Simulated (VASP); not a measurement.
A convergence study with VASP on SnO (litharge): a few settings are varied, all else stays as given below, so the limit is that of these other settings. The cell's lengths are 1 % over those of the tabulated start and one atom is moved, so it is off equilibrium.

```xyz
4
Lattice="3.8380 0.0000 0.0000 0.0000 3.8380 0.0000 0.0000 0.0000 4.8884" Properties=species:S:1:pos:R:3 pbc="T T T"
Sn     1.9190     0.0000     3.7250
Sn     0.0000     1.9190     1.1634
O      1.9190     1.9190     0.0000
O      0.0606     0.0000     0.0000
```

These are PBE GGA, VASP's PBE PAW potentials (set 64) (plane waves; VASP) values and carry that method's errors. The last row used: 700 eV cut-off, 5×5×4 Γ-centred mesh, Gaussian smearing of 0.050 eV, potentials Sn_d O.

| setting | E (eV/atom) | pressure (GPa) | largest force (eV/Å) | electronic steps |
|---|---|---|---|---|
| ALGO = Normal, EDIFF = 1E-2 | -5.6763 | 1.46 | 0.466 | 10 |
| ALGO = Normal, EDIFF = 1E-3 | -5.6762 | 1.58 | 0.468 | 12 |
| ALGO = Normal, EDIFF = 1E-4 | -5.6762 | 1.66 | 0.468 | 12 |
| ALGO = Normal, EDIFF = 1E-5 | -5.6762 | 1.72 | 0.467 | 14 |
| ALGO = Normal, EDIFF = 1E-6 | -5.6762 | 1.75 | 0.467 | 15 |
| ALGO = Normal, EDIFF = 1E-8 | -5.6762 | 1.76 | 0.467 | 19 |
| ALGO = Normal, EDIFF = 1E-9 | -5.6762 | 1.76 | 0.467 | 22 |
| ALGO = Fast, EDIFF = 1E-2 | -5.6764 | -0.06 | 0.475 | 10 |
| ALGO = Fast, EDIFF = 1E-3 | -5.6762 | 1.05 | 0.470 | 11 |
| ALGO = Fast, EDIFF = 1E-4 | -5.6762 | 1.61 | 0.468 | 13 |
| ALGO = Fast, EDIFF = 1E-5 | -5.6762 | 1.70 | 0.467 | 14 |
| ALGO = Fast, EDIFF = 1E-6 | -5.6762 | 1.77 | 0.467 | 15 |
| ALGO = Fast, EDIFF = 1E-7 | -5.6762 | 1.76 | 0.467 | 16 |
| ALGO = Fast, EDIFF = 1E-8 | -5.6762 | 1.76 | 0.467 | 18 |
| ALGO = Fast, EDIFF = 1E-9 | -5.6762 | 1.76 | 0.467 | 19 |
| ALGO = All, EDIFF = 1E-3 | -5.6762 | 1.47 | 0.467 | 13 |
| ALGO = All, EDIFF = 1E-4 | -5.6762 | 1.77 | 0.468 | 15 |
| ALGO = All, EDIFF = 1E-5 | -5.6762 | 1.74 | 0.467 | 16 |
| ALGO = All, EDIFF = 1E-6 | -5.6762 | 1.77 | 0.467 | 18 |
| ALGO = All, EDIFF = 1E-7 | -5.6762 | 1.76 | 0.467 | 21 |
| ALGO = All, EDIFF = 1E-8 | -5.6762 | 1.76 | 0.467 | 26 |
| ALGO = All, EDIFF = 1E-9 | -5.6762 | 1.76 | 0.467 | 26 |

Left out are rungs that failed or repeat a setting and relaxations that didn't move; long series are thinned to 24 rows.

The compound is SnO in the litharge structure. The cell was not relaxed at this level, it is distorted from the ideal structure.
